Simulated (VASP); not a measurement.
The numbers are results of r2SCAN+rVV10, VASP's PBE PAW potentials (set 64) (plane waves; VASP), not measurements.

VASP input:

### KPOINTS_OPT
```
k-points along high-symmetry lines
6
Line-mode
Reciprocal
  0.000000   0.000000   0.000000 ! GAMMA
  0.000000   0.500000   0.000000 ! M

  0.000000   0.500000   0.000000 ! M
 -0.333333   0.666667   0.000000 ! K

 -0.333333   0.666667   0.000000 ! K
  0.000000   0.000000   0.000000 ! GAMMA

  0.000000   0.000000   0.000000 ! GAMMA
  0.000000   0.000000   0.500000 ! A

  0.000000   0.000000   0.500000 ! A
  0.000000   0.500000   0.500000 ! L

  0.000000   0.500000   0.500000 ! L
 -0.333333   0.666667   0.500000 ! H

 -0.333333   0.666667   0.500000 ! H
  0.000000   0.000000   0.500000 ! A

  0.000000   0.500000   0.500000 ! L
  0.000000   0.500000   0.000000 ! M

 -0.333333   0.666667   0.500000 ! H
 -0.333333   0.666667   0.000000 ! K
```

KPOINTS:
```
Automatic mesh
0
Gamma
11 11 6
0 0 0
```

### INCAR
```
LMAXMIX = 4
NEDOS = 601   # DOS grid
LORBIT = 11
LREAL = .False.
ENCUT = 520   # plane-wave cut-off (eV)
METAGGA = R2SCAN
CPARAM = 0.0093
ISMEAR = -5   # tetrahedra, Bloechl
NELM = 100   # most electronic steps
ISIF = 2
ALGO = Normal
LEFG = .True.
BPARAM = 11.95
LWAVE = .False.
LMIXTAU = .True.
ISPIN = 2   # spin-polarised
SYSTEM = MnAs
LASPH = .True.   # aspherical one-centre terms
EDIFF = 1E-7   # SCF stop (eV)
LUSE_VDW = .True.
LCHARG = .False.
PREC = Accurate
MAGMOM = 2*3.7 2*-0.2
```

### POSCAR
```
MnAs
1
    1.8723766341    -3.2430509549     0.0000000000
    1.8723766341     3.2430509549     0.0000000000
   -0.0000000000     0.0000000000     5.6639707915
Mn As
2 2
Direct
  1.0000000000   1.0000000000   0.5000000000
  1.0000000000   1.0000000000   0.0000000000
  0.3333330000   0.6666670000   0.2500000000
  0.6666670000   0.3333330000   0.7500000000
```

POTCAR, in this order: Mn_pv As (PBE.64 set). Program: vasp_std.

Output

**OSZICAR**
```
       N       E                     dE             d eps       ncg     rms          rms(c)
DAV:   1     0.317692129166E+03    0.31769E+03   -0.20171E+04  7016   0.151E+03
DAV:   2    -0.463212970608E+02   -0.36401E+03   -0.35030E+03  6712   0.428E+02
DAV:   3    -0.679318687628E+02   -0.21611E+02   -0.21032E+02  7806   0.110E+02
DAV:   4    -0.684386461572E+02   -0.50678E+00   -0.50438E+00  7430   0.159E+01
DAV:   5    -0.684454589313E+02   -0.68128E-02   -0.68055E-02  7528   0.217E+00    0.178E+01
DAV:   6    -0.640666391316E+02    0.43788E+01   -0.39922E+01  7068   0.711E+01    0.209E+01
DAV:   7    -0.600799933463E+02    0.39866E+01   -0.90686E+00  6948   0.369E+01    0.695E+00
DAV:   8    -0.599470617319E+02    0.13293E+00   -0.11988E+00  6984   0.740E+00    0.459E+00
DAV:   9    -0.597264924251E+02    0.22057E+00   -0.36106E-01  7362   0.555E+00    0.264E+00
DAV:  10    -0.599252583026E+02   -0.19877E+00   -0.12226E-01  6886   0.325E+00    0.118E+00
DAV:  11    -0.599872379646E+02   -0.61980E-01   -0.30891E-02  7338   0.155E+00    0.273E-01
DAV:  12    -0.599971749134E+02   -0.99369E-02   -0.90539E-03  6922   0.655E-01    0.159E-01
DAV:  13    -0.599980025492E+02   -0.82764E-03   -0.91081E-04  7100   0.197E-01    0.734E-02
DAV:  14    -0.599978698318E+02    0.13272E-03   -0.25261E-04  7502   0.110E-01    0.229E-02
DAV:  15    -0.599979068459E+02   -0.37014E-04   -0.64726E-05  6888   0.558E-02    0.184E-02
DAV:  16    -0.599979097418E+02   -0.28959E-05   -0.29867E-06  7196   0.159E-02    0.123E-02
DAV:  17    -0.599979205547E+02   -0.10813E-04   -0.50246E-06  7416   0.156E-02    0.194E-03
DAV:  18    -0.599979211978E+02   -0.64315E-06   -0.55800E-07  6996   0.494E-03    0.675E-04
DAV:  19    -0.599979215273E+02   -0.32942E-06   -0.23425E-08  3580   0.113E-03    0.371E-04
DAV:  20    -0.599979218261E+02   -0.29884E-06   -0.13052E-08  3538   0.779E-04    0.217E-04
DAV:  21    -0.599979222871E+02   -0.46096E-06   -0.85572E-09  3516   0.674E-04    0.557E-05
DAV:  22    -0.599979223329E+02   -0.45835E-07   -0.65594E-10  3470   0.201E-04
   1 F= -.59997922E+02 E0= -.59997922E+02  d E =0.000000E+00  mag=     7.3203
       N       E                     dE             ncg
```

OUTCAR:
```
------------------------ aborting loop because EDIFF is reached ----------------------------------------
  FORCE on cell =-STRESS in cart. coord.  units (eV):
  Direction    XX          YY          ZZ          XY          YZ          ZX
  --------------------------------------------------------------------------------------
  Total        0.0091577      0.0091577      0.2683141      0.0000000      0.0000000      0.0000000
  in kB        0.2133036      0.2133036      6.2496565      0.0000000      0.0000000      0.0000000
  external PRESSURE =       2.2254212 kB  Pullay stress =       0.0000000 kB
  volume of cell :       68.79
      direct lattice vectors                 reciprocal lattice vectors
     1.872376634 -3.243050955  0.000000000     0.267040290 -0.154175808  0.000000000
     1.872376634  3.243050955  0.000000000     0.267040290  0.154175808  0.000000000
     0.000000000  0.000000000  5.663970791     0.000000000  0.000000000  0.176554583
 POSITION                                       TOTAL-FORCE (eV/Angst)
 -----------------------------------------------------------------------------------
      0.00000      0.00000      2.83199         0.000000      0.000000     -0.000000
      0.00000      0.00000      0.00000         0.000000      0.000000     -0.000000
      1.87238      1.08102      1.41599        -0.000000      0.000000      0.000000
      1.87238     -1.08102      4.24798         0.000000     -0.000000      0.000000
 -----------------------------------------------------------------------------------
    total drift:                                0.000000      0.000000      0.000000
  FREE ENERGIE OF THE ION-ELECTRON SYSTEM (eV)
  ---------------------------------------------------
  free  energy   TOTEN  =       -59.9979223329 eV

  energy  without entropy=      -59.9979223329  energy(sigma->0) =      -59.99792233

 total charge

# of ion       s       p       d       tot
------------------------------------------
    1        0.301   6.250   4.973  11.524
    2        0.301   6.250   4.973  11.524
    3        1.234   1.577   0.043   2.854
    4        1.234   1.577   0.043   2.854
--------------------------------------------------
tot          3.068  15.655  10.033  28.757

 magnetization (x)

# of ion       s       p       d       tot
------------------------------------------
    1        0.042   0.035   3.682   3.759
    2        0.042   0.035   3.682   3.759
    3        0.020  -0.192   0.009  -0.162
    4        0.020  -0.192   0.009  -0.162
--------------------------------------------------
tot          0.124  -0.313   7.382   7.194

 Electric field gradients after diagonalization (V/A^2)
 (convention: |V_zz| > |V_xx| > |V_yy|)
----------------------------------------------------------------------
 ion       V_xx      V_yy      V_zz     asymmetry (V_yy - V_xx)/ V_zz
----------------------------------------------------------------------
   1      13.397    13.381   -26.778       0.001
   2      13.397    13.381   -26.778       0.001
   3      -8.795    -8.794    17.588       0.000
   4      -8.795    -8.794    17.588       0.000
```
(Selected blocks of OUTCAR.)

### OUTCAR
```
 val. band max:        7.0091791722   @ k =   0.3636   0.0000   0.5000

 cond. band min:       6.6956745079   @ k =   0.3636   0.2727   0.0000


 Fermi energy:         6.7333080760

 spin component 1

 k-point     1 :       0.0000    0.0000    0.0000
  band No.  band energies     occupation
      1     -46.0694      1.00000
      2     -46.0693      1.00000
      3     -46.0596      1.00000
      4     -46.0595      1.00000
      5     -45.9773      1.00000
      6     -45.8766      1.00000
      7      -6.9521      1.00000
      8      -4.2458      1.00000
      9      -0.1016      1.00000
     10       1.8027      1.00000
     11       1.8028      1.00000
     12       2.2552      1.00000
     13       2.8125      1.00000
     14       2.8125      1.00000
     15       3.0909      1.00000
     16       3.0909      1.00000
     17       3.8967      1.00000
     18       3.8968      1.00000
     19       5.2449      1.00000
     20       7.1025      0.07932
     21       7.1025      0.00000
     22       8.2846      0.00000
     23       9.1626      0.00000
     24       9.1627      0.00000
     25      10.5659      0.00000
     26      11.8418      0.00000

 k-point     2 :       0.0909    0.0000    0.0000
  band No.  band energies     occupation
      1     -46.0698      1.00000
      2     -46.0694      1.00000
      3     -46.0600      1.00000
      4     -46.0596      1.00000
      5     -45.9772      1.00000
      6     -45.8766      1.00000
      7      -6.8491      1.00000
      8      -4.2324      1.00000
      9       0.0214      1.00000
     10       1.8127      1.00000
     11       1.8303      1.00000
     12       2.2414      1.00000
     13       2.7520      1.00000
     14       2.7861      1.00000
     15       3.0255      1.00000
     16       3.1239      1.00000
     17       3.8588      1.00000
     18       3.8939      1.00000
     19       5.2256      1.00000
     20       6.3870      0.99412
...
```

For a metal the tetrahedron method with Blöchl corrections gives inexact stress and forces.

The compound is MnAs in the NiAs type structure. It was relaxed first.
